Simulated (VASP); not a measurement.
Computed with PBEsol GGA, VASP's PBE PAW potentials (set 64) (plane waves; VASP 6.6.1).

A VASP calculation is set up with these files.

File KPOINTS:
```
Regular mesh
0
gamma
10 10 10
```

File POSCAR:
```
HgSe
1
    0.0000000000     3.0256199632     3.0256199632
    3.0716953941    -0.0460754309     3.0716953941
    3.0716953941     3.0716953941    -0.0460754309
Hg Se
1 1
Direct
  0.0000000000   0.0000000000   0.0000000000
  0.2500000000   0.2500000000   0.2500000000
```

**INCAR**
```
# general
SYSTEM  = HgSe
PREC    = Accurate
ENCUT   = 480
LREAL   = .False.
LASPH   = .True.

# electronic loop
EDIFF   = 1E-7
NELM    = 100
ALGO    = Normal
LMAXMIX = 6

# smearing
ISMEAR  = 1
SIGMA   = 0.1

# functional
GGA     = PS

# ions
ISIF    = 2

# output
LWAVE   = .False.
LCHARG  = .False.
```

POTCAR, in this order: Hg Se (PBE.64 set). Program: vasp_std.

What VASP printed:

**OSZICAR**
```
       N       E                     dE             d eps       ncg     rms          rms(c)
DAV:   1     0.107683504169E+03    0.10768E+03   -0.82025E+03  4502   0.115E+03
DAV:   2    -0.559557915036E+00   -0.10824E+03   -0.10259E+03  5006   0.274E+02
DAV:   3    -0.509173868973E+01   -0.45322E+01   -0.45127E+01  5326   0.572E+01
DAV:   4    -0.511547439309E+01   -0.23736E-01   -0.23732E-01  4836   0.430E+00
DAV:   5    -0.511560148852E+01   -0.12710E-03   -0.12709E-03  5246   0.299E-01    0.773E+00
DAV:   6    -0.481806217790E+01    0.29754E+00   -0.63566E-01  5959   0.126E+01    0.601E+00
DAV:   7    -0.480623616729E+01    0.11826E-01   -0.13227E-01  4831   0.304E+00    0.271E+00
DAV:   8    -0.480388562644E+01    0.23505E-02   -0.17358E-02  4716   0.192E+00    0.214E-01
DAV:   9    -0.480357060720E+01    0.31502E-03   -0.22241E-03  5286   0.762E-01    0.681E-02
DAV:  10    -0.480356120049E+01    0.94067E-05   -0.16368E-04  4676   0.165E-01    0.304E-02
DAV:  11    -0.480356784313E+01   -0.66426E-05   -0.44575E-05  4776   0.861E-02    0.202E-02
DAV:  12    -0.480356643717E+01    0.14060E-05   -0.76961E-06  4811   0.403E-02    0.625E-03
DAV:  13    -0.480356648131E+01   -0.44140E-07   -0.77395E-07  4731   0.652E-03
   1 F= -.48035665E+01 E0= -.48036259E+01  d E =0.178156E-03
```

OUTCAR:
```
------------------------ aborting loop because EDIFF is reached ----------------------------------------
  FORCE on cell =-STRESS in cart. coord.  units (eV):
  Direction    XX          YY          ZZ          XY          YZ          ZX
  --------------------------------------------------------------------------------------
  Total        0.0370724      0.0436701      0.0436701      0.0000000      0.4556301      0.0000000
  in kB        1.0249305      1.2073356      1.2073356      0.0000000     12.5966849      0.0000000
  external PRESSURE =       1.1465339 kB  Pullay stress =       0.0000000 kB
  volume of cell :       57.95
      direct lattice vectors                 reciprocal lattice vectors
     0.000000000  3.025619963  3.025619963    -0.162776557  0.165255388  0.165255388
     3.071695394 -0.046075431  3.071695394     0.162776557 -0.160370992  0.160370992
     3.071695394  3.071695394 -0.046075431     0.162776557  0.160370992 -0.160370992
  FREE ENERGIE OF THE ION-ELECTRON SYSTEM (eV)
  ---------------------------------------------------
  free  energy   TOTEN  =        -4.8035664813 eV

  energy  without entropy=       -4.8037446375  energy(sigma->0) =       -4.80362587
```
(Selected blocks of OUTCAR.)

The compound is HgSe in the zinc blende structure. This cell was strained or had an atom moved on purpose.
